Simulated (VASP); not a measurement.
OSZICAR of a VASP run on Mg (hcp):

### OSZICAR
```
       N       E                     dE             d eps       ncg     rms          rms(c)
DAV:   1    -0.122562822338E+00   -0.12256E+00   -0.13289E+03  1440   0.467E+02
DAV:   2    -0.325150427059E+01   -0.31289E+01   -0.29571E+01  1950   0.305E+01
DAV:   3    -0.327387363887E+01   -0.22369E-01   -0.22330E-01  2004   0.338E+00
DAV:   4    -0.327393537288E+01   -0.61734E-04   -0.61734E-04  1926   0.141E-01
DAV:   5    -0.327393576988E+01   -0.39700E-06   -0.39707E-06  2022   0.781E-03    0.941E-01
DAV:   6    -0.326044036814E+01    0.13495E-01   -0.23482E-04  1776   0.160E-01    0.598E-01
DAV:   7    -0.324983215174E+01    0.10608E-01   -0.96484E-04  1662   0.279E-01    0.277E-02
DAV:   8    -0.324981323386E+01    0.18918E-04   -0.15005E-05  2190   0.327E-02    0.586E-03
DAV:   9    -0.324981253360E+01    0.70026E-06   -0.10346E-06  1494   0.755E-03
   1 F= -.91440243E+00 E0= -.91439102E+00  d E =-.914402E+00
```

Problem. Which electronic solver shows in the log?

Solution. It is blocked Davidson (ALGO = Normal, or the opening steps of other solvers). The INCAR had ALGO = Normal.

Problem. Can the final energy be trusted as converged?

Solution. The calculation finished and met its thresholds. It stopped with EDIFF = 1E-6, NELM = 100, NSW = 40 and EDIFFG = -0.02 after 1 ionic step (PBEsol GGA, plane waves, VASP's PBE PAW potentials (set 64)).

The compound is Mg in the hcp structure. This run is itself a relaxation under an external pressure of 10 GPa (PSTRESS = 100), so F and E0 in the last line include the pV term and are enthalpies. The electronic energy is the -3.2498 eV of the last DAV line.
